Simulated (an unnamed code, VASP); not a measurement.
## Zr2CO2 (Zr2CO2 MXene, 4 layers): VASP beside the unnamed code

Aim: how closely do two programs agree when they are given the same cell, functional and k mesh? The cell is taken from a series of runs on this material, whose earlier steps may have relaxed, scaled, displaced or heated it; both programs get it as it stands.

Calculated with the unnamed code; plane waves, with VASP 6.6.1 beside it; PBE with D4.

### Step 1. Set-up

The cell holds 80 atoms: 16 C, 32 Zr and 32 O. Its edges and angles: a = 6.752 Å, b = 6.752 Å, c = 40.780 Å, α = 90.0°, β = 90.0°, γ = 120.0°. It derives from Zr2CO2 (Zr2CO2 MXene). As first built, before any earlier steps moved the atoms or strained the cell (in the runner's words): 4 layers of Zr2CO2 MXene (a = 3.31 A), 2 x 2 cells, biaxial strain +2 %, every second layer slid by 0.833 of a1 + 2 a2; facing atoms 2.84, 2.72, 2.82 A apart;. Vacuum lies along c.

### Step 2. VASP: single point, PBE with D4

With cell and atoms fixed, the geometry can't cause a difference; cores, projectors, grids and the points listed under the comparison can.

Lines of VASP's logs that name or quote its potential files are left out.

File INCAR:

```
SYSTEM = Zr2CO2
PREC = Accurate
ENCUT = 520
EDIFF = 1E-06
NELM = 120
ISMEAR = -1
SIGMA = 0.05
LREAL = Auto
ALGO = Normal
GGA = PE
IVDW = 13
NBANDS = 376
LASPH = .TRUE.
LORBIT = 11
LWAVE = .FALSE.
LCHARG = .FALSE.
ISIF = 2
GGA_COMPAT = .FALSE.
EFERMI = MIDGAP
KPAR = 4
```

File POSCAR:

```
Zr2CO2
1.0
    6.7524000000      0.0000000000      0.0000000000
   -3.3762000000      5.8477500000      0.0000000000
    0.0000000000      0.0000000000     40.7800000000
C Zr O
16 32 32
Direct
    0.9588175000      0.9172075000      0.2790800000
    0.9588175000      0.4172075000      0.2790800000
    0.4588175000      0.9172075000      0.2790800000
    0.4588175000      0.4172075000      0.2790800000
    0.4587450000      0.9170850000      0.4263800000
    0.4587450000      0.4170850000      0.4263800000
    0.9587450000      0.9170850000      0.4263800000
    0.9587450000      0.4170850000      0.4263800000
    0.9587400000      0.9169450000      0.5737200000
    0.9587400000      0.4169450000      0.5737200000
    0.4587400000      0.9169450000      0.5737200000
    0.4587400000      0.4169450000      0.5737200000
    0.4586675000      0.9168075000      0.7210300000
    0.4586675000      0.4168075000      0.7210300000
    0.9586675000      0.9168075000      0.7210300000
    0.9586675000      0.4168075000      0.7210300000
    0.1254300000      0.2505000000      0.3129250000
    0.2920675000      0.0838325000      0.2452000000
    0.1254300000      0.7505000000      0.3129250000
    0.2920675000      0.5838325000      0.2452000000
    0.6254300000      0.2505000000      0.3129250000
    0.7920675000      0.0838325000      0.2452000000
    0.6254300000      0.7505000000      0.3129250000
    0.7920675000      0.5838325000      0.2452000000
    0.6254425000      0.2504200000      0.4602700000
    0.7921225000      0.0838025000      0.3924775000
    0.6254425000      0.7504200000      0.4602700000
    0.7921225000      0.5838025000      0.3924775000
    0.1254425000      0.2504200000      0.4602700000
    0.2921225000      0.0838025000      0.3924775000
    0.1254425000      0.7504200000      0.4602700000
    0.2921225000      0.5838025000      0.3924775000
    0.1252825000      0.2501800000      0.6076200000
    0.2919625000      0.0835600000      0.5398300000
    0.1252825000      0.7501800000      0.6076200000
    0.2919625000      0.5835600000      0.5398300000
    0.6252825000      0.2501800000      0.6076200000
    0.7919625000      0.0835600000      0.5398300000
    0.6252825000      0.7501800000      0.6076200000
    0.7919625000      0.5835600000      0.5398300000
    0.6253250000      0.2502525000      0.7549100000
    0.7919850000      0.0835525000      0.6871800000
    0.6253250000      0.7502525000      0.7549100000
    0.7919850000      0.5835525000      0.6871800000
    0.1253250000      0.2502525000      0.7549100000
    0.2919850000      0.0835525000      0.6871800000
    0.1253250000      0.7502525000      0.7549100000
    0.2919850000      0.5835525000      0.6871800000
    0.2921275000      0.0838550000      0.3331050000
    0.1254550000      0.2505275000      0.2237325000
    0.2921275000      0.5838550000      0.3331050000
    0.1254550000      0.7505275000      0.2237325000
    0.7921275000      0.0838550000      0.3331050000
    0.6254550000      0.2505275000      0.2237325000
    0.7921275000      0.5838550000      0.3331050000
    0.6254550000      0.7505275000      0.2237325000
    0.7920925000      0.0837450000      0.4804400000
    0.6254325000      0.2504400000      0.3723175000
    0.7920925000      0.5837450000      0.4804400000
    0.6254325000      0.7504400000      0.3723175000
    0.2920925000      0.0837450000      0.4804400000
    0.1254325000      0.2504400000      0.3723175000
    0.2920925000      0.5837450000      0.4804400000
    0.1254325000      0.7504400000      0.3723175000
    0.2920175000      0.0835700000      0.6277825000
    0.1253550000      0.2502575000      0.5196600000
    0.2920175000      0.5835700000      0.6277825000
    0.1253550000      0.7502575000      0.5196600000
    0.7920175000      0.0835700000      0.6277825000
    0.6253550000      0.2502575000      0.5196600000
    0.7920175000      0.5835700000      0.6277825000
    0.6253550000      0.7502575000      0.5196600000
    0.7920000000      0.0835125000      0.7763750000
    0.6253225000      0.2501650000      0.6670025000
    0.7920000000      0.5835125000      0.7763750000
    0.6253225000      0.7501650000      0.6670025000
    0.2920000000      0.0835125000      0.7763750000
    0.1253225000      0.2501650000      0.6670025000
    0.2920000000      0.5835125000      0.7763750000
    0.1253225000      0.7501650000      0.6670025000
```

File KPOINTS:

```
Automatic mesh
0
Gamma
2 2 1
0 0 0
```

Potentials, in the order of the species: C, Zr_sv and O (PBE family, release 64).

Launch:

```sh
> mpirun -np 8 vasp_std
```

Numbers of over 12 decimals in the logs are rounded to 6 here.

Log:

```text
[banner, memory and clock lines left out]
running    8 mpi-ranks, on    1 nodes
[...]
|                                                                             |
|           W    W    AA    RRRRR   N    N  II  N    N   GGGG   !!!           |
|           W    W   A  A   R    R  NN   N  II  NN   N  G    G  !!!           |
|           W    W  A    A  R    R  N N  N  II  N N  N  G       !!!           |
|           W WW W  AAAAAA  RRRRR   N  N N  II  N  N N  G  GGG   !            |
|           WW  WW  A    A  R   R   N   NN  II  N   NN  G    G                |
|           W    W  A    A  R    R  N    N  II  N    N   GGGG   !!!           |
|                                                                             |
|     For optimal performance we recommend to set                             |
|       NCORE = 2 up to number-of-cores-per-socket                            |
|     NCORE specifies how many cores store one orbital (NPAR=cpu/NCORE).      |
|     This setting can greatly improve the performance of VASP for DFT.       |
|     The default, NCORE=1 might be grossly inefficient on modern             |
|     multi-core architectures or massively parallel machines. Do your        |
|     Unfortunately you need to use the default for GW and RPA                |
|     calculations (for HF NCORE is supported but not extensively tested      |
|     yet).                                                                   |
|                                                                             |

 LDA part: xc-table for (Slater+PW92), standard interpolation
 POSCAR, INCAR and KPOINTS ok, starting setup
[...]
entering main loop
       N       E                     dE             d eps       ncg     rms          rms(c)
DAV:   1     0.753038472368E+04    0.75304E+04   -0.33892E+05  3072   0.163E+03
DAV:   2    -0.302972515678E+02   -0.75607E+04   -0.73341E+04  3552   0.488E+02
DAV:   3    -0.826633026430E+03   -0.79634E+03   -0.78833E+03  3864   0.144E+02
DAV:   4    -0.905287526807E+03   -0.78655E+02   -0.78564E+02  5176   0.379E+01
[...]
DAV:  40    -0.757368582240E+03   -0.56044E-05   -0.23012E-06  2336   0.494E-03    0.575E-03
DAV:  41    -0.757368583749E+03   -0.15087E-05   -0.16253E-06  2232   0.295E-03    0.470E-03
DAV:  42    -0.757368583708E+03    0.40643E-07   -0.88216E-07  1848   0.155E-03
   1 F= -.77378063E+03 E0= -.77378005E+03  d E =-.114955E-02
```

Hardware: 8 MPI ranks of Intel Xeon Platinum 8488C (Sapphire Rapids), shared host.

Parts of OUTCAR (step 2):

```text
  FREE ENERGIE OF THE ION-ELECTRON SYSTEM (eV)
  ---------------------------------------------------
  free  energy   TOTEN  =      -773.7806259748 eV

  energy  without entropy=     -773.7794764265  energy(sigma->0) =     -773.78005120
```

The gap is read on the k-mesh alone, so it is an upper bound where the band edges lie off the mesh.

### Step 3. The unnamed code: single point, PBE with D4

The unnamed code runs on its default PAW (the set named soft_2) files.

The same cell, functional, mesh and smearing now go to the unnamed code, which takes its cutoff from its data sets.

File input.yaml:

```yaml
crystal:
  lattice:
    - [6.7524, 0.0, 0.0]
    - [-3.3762, 5.84775, 0.0]
    - [0.0, 0.0, 40.78]
  atoms:
    - { symbol: C, position: [0.95881, 0.91721, 0.27908] }
    - { symbol: Zr, position: [0.12543, 0.25049, 0.31293] }
    - { symbol: Zr, position: [0.29207, 0.08382, 0.2452] }
    - { symbol: O, position: [0.29211, 0.08385, 0.3331] }
    - { symbol: O, position: [0.12547, 0.25053, 0.22374] }
    - { symbol: C, position: [0.95882, 0.4172, 0.27908] }
    - { symbol: Zr, position: [0.12543, 0.75051, 0.31292] }
    - { symbol: Zr, position: [0.29206, 0.58383, 0.2452] }
    - { symbol: O, position: [0.29213, 0.58386, 0.3331] }
    - { symbol: O, position: [0.12546, 0.75053, 0.22373] }
    - { symbol: C, position: [0.45883, 0.91721, 0.27908] }
    - { symbol: Zr, position: [0.62543, 0.2505, 0.31293] }
    - { symbol: Zr, position: [0.79207, 0.08384, 0.2452] }
    - { symbol: O, position: [0.79213, 0.08384, 0.33311] }
    - { symbol: O, position: [0.62544, 0.25053, 0.22373] }
    - { symbol: C, position: [0.45881, 0.41721, 0.27908] }
    - { symbol: Zr, position: [0.62543, 0.7505, 0.31292] }
    - { symbol: Zr, position: [0.79207, 0.58384, 0.2452] }
    - { symbol: O, position: [0.79214, 0.58387, 0.33311] }
    - { symbol: O, position: [0.62545, 0.75052, 0.22373] }
    - { symbol: C, position: [0.45875, 0.91709, 0.42638] }
    - { symbol: Zr, position: [0.62544, 0.25042, 0.46027] }
    - { symbol: Zr, position: [0.79213, 0.08379, 0.39247] }
    - { symbol: O, position: [0.79209, 0.08374, 0.48044] }
    - { symbol: O, position: [0.62543, 0.25045, 0.37232] }
    - { symbol: C, position: [0.45874, 0.41707, 0.42638] }
    - { symbol: Zr, position: [0.62545, 0.75043, 0.46027] }
    - { symbol: Zr, position: [0.79213, 0.58381, 0.39248] }
    - { symbol: O, position: [0.79209, 0.58375, 0.48044] }
    - { symbol: O, position: [0.62543, 0.75042, 0.37232] }
    - { symbol: C, position: [0.95874, 0.91709, 0.42638] }
    - { symbol: Zr, position: [0.12545, 0.25042, 0.46027] }
    - { symbol: Zr, position: [0.29211, 0.0838, 0.39248] }
    - { symbol: O, position: [0.29209, 0.08374, 0.48044] }
    - { symbol: O, position: [0.12544, 0.25045, 0.37231] }
    - { symbol: C, position: [0.95875, 0.41709, 0.42638] }
    - { symbol: Zr, position: [0.12543, 0.75041, 0.46027] }
    - { symbol: Zr, position: [0.29212, 0.58381, 0.39248] }
    - { symbol: O, position: [0.2921, 0.58375, 0.48044] }
    - { symbol: O, position: [0.12543, 0.75044, 0.37232] }
    - { symbol: C, position: [0.95874, 0.91694, 0.57372] }
    - { symbol: Zr, position: [0.12528, 0.25018, 0.60762] }
    - { symbol: Zr, position: [0.29196, 0.08356, 0.53983] }
    - { symbol: O, position: [0.29202, 0.08358, 0.62778] }
    - { symbol: O, position: [0.12535, 0.25026, 0.51966] }
    - { symbol: C, position: [0.95874, 0.41694, 0.57372] }
    - { symbol: Zr, position: [0.12528, 0.75018, 0.60762] }
    - { symbol: Zr, position: [0.29197, 0.58356, 0.53983] }
    - { symbol: O, position: [0.29202, 0.58356, 0.62778] }
    - { symbol: O, position: [0.12535, 0.75025, 0.51966] }
    - { symbol: C, position: [0.45874, 0.91695, 0.57372] }
    - { symbol: Zr, position: [0.62528, 0.25018, 0.60762] }
    - { symbol: Zr, position: [0.79196, 0.08356, 0.53983] }
    - { symbol: O, position: [0.79202, 0.08357, 0.62778] }
    - { symbol: O, position: [0.62536, 0.25026, 0.51966] }
    - { symbol: C, position: [0.45874, 0.41695, 0.57372] }
    - { symbol: Zr, position: [0.62529, 0.75018, 0.60762] }
    - { symbol: Zr, position: [0.79196, 0.58356, 0.53983] }
    - { symbol: O, position: [0.79201, 0.58357, 0.62779] }
    - { symbol: O, position: [0.62536, 0.75026, 0.51966] }
    - { symbol: C, position: [0.45867, 0.9168, 0.72103] }
    - { symbol: Zr, position: [0.62534, 0.25026, 0.75491] }
    - { symbol: Zr, position: [0.79199, 0.08355, 0.68718] }
    - { symbol: O, position: [0.792, 0.08351, 0.77637] }
    - { symbol: O, position: [0.62532, 0.25016, 0.66701] }
    - { symbol: C, position: [0.45867, 0.41681, 0.72103] }
    - { symbol: Zr, position: [0.6253, 0.75023, 0.75491] }
    - { symbol: Zr, position: [0.79198, 0.58355, 0.68718] }
    - { symbol: O, position: [0.792, 0.58351, 0.77638] }
    - { symbol: O, position: [0.62533, 0.75017, 0.667] }
    - { symbol: C, position: [0.95867, 0.91681, 0.72103] }
    - { symbol: Zr, position: [0.12533, 0.25026, 0.75491] }
    - { symbol: Zr, position: [0.29198, 0.08356, 0.68718] }
    - { symbol: O, position: [0.292, 0.08352, 0.77637] }
    - { symbol: O, position: [0.12532, 0.25016, 0.667] }
    - { symbol: C, position: [0.95866, 0.41681, 0.72103] }
    - { symbol: Zr, position: [0.12533, 0.75026, 0.75491] }
    - { symbol: Zr, position: [0.29199, 0.58355, 0.68718] }
    - { symbol: O, position: [0.292, 0.58351, 0.77638] }
    - { symbol: O, position: [0.12532, 0.75017, 0.667] }
kpoints:
  mp_grid: { grid: [2, 2, 1] }
hamiltonian:
  xc: pbe
  dispersion: d4
scf:
  occupations: { method: fermi_dirac, width: 0.05 }
output:
  forces: true
  populations: true
  dos:
    method: { smearing: { sigma: 0.15 } }
    de: 0.1
    projected:
      site_lists:
        C: [C]
        O: [O]
        Zr: [Zr]
        layer_1: [0, 1, 2, 3, 4, 5, 6, 7, 8, 9, 10, 11, 12, 13, 14, 15, 16, 17, 18, 19]
        layer_2: [20, 21, 22, 23, 24, 25, 26, 27, 28, 29, 30, 31, 32, 33, 34, 35, 36, 37, 38, 39]
        layer_3: [40, 41, 42, 43, 44, 45, 46, 47, 48, 49, 50, 51, 52, 53, 54, 55, 56, 57, 58, 59]
        layer_4: [60, 61, 62, 63, 64, 65, 66, 67, 68, 69, 70, 71, 72, 73, 74, 75, 76, 77, 78, 79]
  eigenvalues: true
  write_density: true
  write_potential: true
  volumetric_format: npy
```

Launch:

```sh
> dft run input.yaml --threads 8 --pin off --max-ram 15872MiB --backend cpu --events-out ev --progress --plain --runs-dir out
```

Log:

```text
Engine: dft, aarch64-unknown-linux-gnu
Pseudopotentials: kind: paw
Pseudopotential: C, paw, valence charge 4, recommended cutoff 420 eV (normal), C.paw
Pseudopotential: Zr, paw, valence charge 12, recommended cutoff 420 eV (normal), Zr.paw
Pseudopotential: O, paw, valence charge 6, recommended cutoff 420 eV (normal), O.paw
Functional definition: PBE
  parameter kappa = 0.804
  parameter beta = 0.066725
  exchange = pbe_x(kappa = kappa, mu = beta*pi^2/3)
  correlation = pbe_c(beta = beta)
Crystal: 80 atoms, lattice volume = 1610.253 Å³
Basis set: ecut = 420 eV, 31517 PW (Γ), exchange–correlation on 96×96×576 points (8 copies of the dense FFT grid, shifted against one another)
Bands: 400, of which v1, the nominal top of the filled ones, is band 320 counted from 1 (319 counted from 0)
Symmetry: 1 space group operations
Space group: P1 (ITA 1), of the structure as read, at distance tolerance 1.2e-4 Å
k-points: 4
Non-local potential: C, projectors of the file, l = 0: 2, l = 1: 2, l = 2: 1
Non-local potential: Zr, projectors of the file, l = 0: 3, l = 1: 2, l = 2: 2, l = 3: 2
Non-local potential: O, projectors of the file, l = 0: 2, l = 1: 2, l = 2: 1
PAW form: soft (Blöchl's): semilocal exchange-correlation on the pseudo side does not see the compensation charge
PAW one-centre angular grid: C, 110 points (default); XC on 64 Gauss nodes
PAW one-centre angular grid: Zr, 590 points (default); XC on 64 Gauss nodes
PAW one-centre angular grid: O, 110 points (default); XC on 64 Gauss nodes
Initial density: superposition of atomic densities (neutral atoms: chi_scale 0, normalization atom), corrected by the library's trained network
Initial wavefunctions: pseudopotential atomic-orbital guess
Functional: x = pbe(κ = 0.804, μ = 0.219515), c = pbe(β = 0.066725)
SCF iter   1: F=—  HF=-156170.488720 eV  |F-HF|=—  |Δ(HF+E_count)|=         —  Δρ=5.43e-3  dr2=9.42e-1  ethr=1.77e-3  ⟨swp⟩=6.0  Hψ=6141  notcnv=0  defer=149
preconditioner: auto → Resta (q_TF=auto, 2.339 Å⁻¹)  ε∞=2.8  [insulator: Δε(μ)=0.780 eV  Ē_g=16.502 eV  σ=0.050 eV  W_gap=1.00  n_scr=384 (ndim 8)  ℏωp=22.2 eV  f_vac=0.392  D(μ)=0.03/eV (n_scr^D=0)  ε∞_Penn≈2.8  vacuum switching on, ρ_ref=2.0e-2 e/Å³]
SCF iter   2: F=—  HF=-156170.400406 eV  |F-HF|=—  |Δ(HF+E_count)|=   8.83e-2  Δρ=2.92e-3  dr2=3.61e-1  ethr=1.47e-4  ⟨swp⟩=2.0  Hψ=2552  notcnv=0  defer=248
SCF iter   3: F=—  HF=-156170.368152 eV  |F-HF|=—  |Δ(HF+E_count)|=   3.23e-2  Δρ=1.42e-3  dr2=6.29e-2  ethr=5.64e-5  ⟨swp⟩=2.0  Hψ=2052  notcnv=0  defer=248
SCF iter   4: F=—  HF=-156170.366383 eV  |F-HF|=—  |Δ(HF+E_count)|=   1.77e-3  Δρ=7.96e-4  dr2=1.59e-2  ethr=9.83e-6  ⟨swp⟩=2.0  Hψ=2034  notcnv=0  defer=248
SCF iter   5: F=—  HF=-156170.367141 eV  |F-HF|=—  |Δ(HF+E_count)|=   7.57e-4  Δρ=2.85e-4  dr2=1.53e-3  ethr=2.48e-6  ⟨swp⟩=2.2  Hψ=1997  notcnv=0  defer=248
SCF iter   6: F=—  HF=-156170.367198 eV  |F-HF|=—  |Δ(HF+E_count)|=   5.73e-5  Δρ=9.24e-5  dr2=1.73e-4  ethr=2.39e-7  ⟨swp⟩=3.2  Hψ=2867  notcnv=0  defer=248
SCF iter   7: F=—  HF=-156170.367204 eV  |F-HF|=—  |Δ(HF+E_count)|=   6.53e-6  Δρ=4.73e-5  dr2=6.18e-5  ethr=2.71e-8  ⟨swp⟩=2.0  Hψ=1979  notcnv=0  defer=248
SCF iter   8: F=—  HF=-156170.367622 eV  |F-HF|=—  |Δ(HF+E_count)|=   4.18e-4  Δρ=1.92e-5  dr2=3.99e-6  ethr=9.66e-9  ⟨swp⟩=2.2  Hψ=2437  notcnv=0  defer=248
SCF iter   9: F=—  HF=-156170.367624 eV  |F-HF|=—  |Δ(HF+E_count)|=   2.36e-6  Δρ=7.37e-6  dr2=7.29e-7  ethr=6.24e-10  ⟨swp⟩=2.2  Hψ=2361  notcnv=0  defer=248
SCF iter  10: F=—  HF=-156170.367625 eV  |F-HF|=—  |Δ(HF+E_count)|=   2.76e-7  Δρ=3.55e-6  dr2=1.80e-7  ethr=1.14e-10  ⟨swp⟩=3.0  Hψ=2428  notcnv=0  defer=248
SCF iter  11: F=-156170.367625 eV  HF=-156170.367625 eV  |F-HF|=9.08e-9  |Δ(HF+E_count)|=   1.47e-8  Δρ=1.02e-6  dr2=1.00e-8  ethr=1.56e-11  ⟨swp⟩=20.5  Hψ=13208  notcnv=0
SCF 1 converged in 11 iterations: F = -156170.367625 eV  dr2 = 1.00e-8
  greatest PAW one-centre occupation: 0.995 electrons in one spin orbital (limit 2), on the Zr atom at site 27 (counted from 0), in its partial waves of l = 0
[...]
k-point 3: bands = [... 316 lower, 5.3928, 5.3929, 5.5373, 5.5374, 7.4192, 7.4194, 7.5163, 7.5165, ... 76 higher]
--- Löwdin populations: 80 sites ---
  site symbol       q [e]
     0      C      4.9240
     1     Zr     10.8365
     2     Zr     10.7975
     3      O      6.6276
     4      O      6.6530
     5      C      4.9240
     6     Zr     10.8366
     7     Zr     10.7975
     8      O      6.6277
     9      O      6.6531
    10      C      4.9240
    11     Zr     10.8365
    12     Zr     10.7975
    13      O      6.6277
    14      O      6.6531
    15      C      4.9240
    16     Zr     10.8366
    17     Zr     10.7975
    18      O      6.6277
    19      O      6.6531
    20      C      4.9217
    21     Zr     10.8343
    22     Zr     10.8343
    23      O      6.6268
[...]
72     Zr     10.8365
    73      O      6.6531
    74      O      6.6277
    75      C      4.9240
    76     Zr     10.7975
    77     Zr     10.8365
    78      O      6.6531
    79      O      6.6277
  spilling = 0.003962 (of n_electrons = 640.000000)
```

The job ended after 72 s (8 threads of Arm Neoverse V2, shared host; peak memory 11 GiB).

### Step 4. Side by side

Known differences besides the potentials themselves: the cutoff is 420 eV in the unnamed code and 520 eV in VASP (PREC = Accurate, projectors in real space). Total energies have different zeros and are not compared.

The two programs side by side:

```tsv
quantity	unnamed code	VASP	difference
gap on the k mesh (eV)	0.737	0.733	+0.004
```

The largest component of a force difference here is 27 meV/Å. A gap on the mesh is an upper bound, since the band edges may lie between its points. Where the cell holds vacuum, a pressure given here is an average over it and none of the material.

### Step 5. Summary of results

```json
{
 "difference in gap on the k mesh (single point, PBE with D4)": "0.0038 eV",
 "r.m.s. force difference (single point, PBE with D4)": "8.6 meV/Å"
}
```

In words: The r.m.s. force difference is 8.6 meV/Å (single point, PBE with D4), within the 12 meV/Å picked in this series as the mark of a large difference. Such differences can come from data sets, numerical settings and the points named under the comparisons, not from the functional's error against experiment.

[Lines on the potential files, build, host, timing and source positions are cut from VASP's logs without a mark.]

[Logs are printed without paths, hosts, clocks, repeated set-up lines and the standing remarks that a program may print on its own settings, such as how far it seeks lower states.]

[Hosts, paths, dates, database ids (printed as entryN), source tags and the programs' standing remarks are cut or masked in the printed files.]

[VASP runs that did not converge can be left out without a line of their own.]
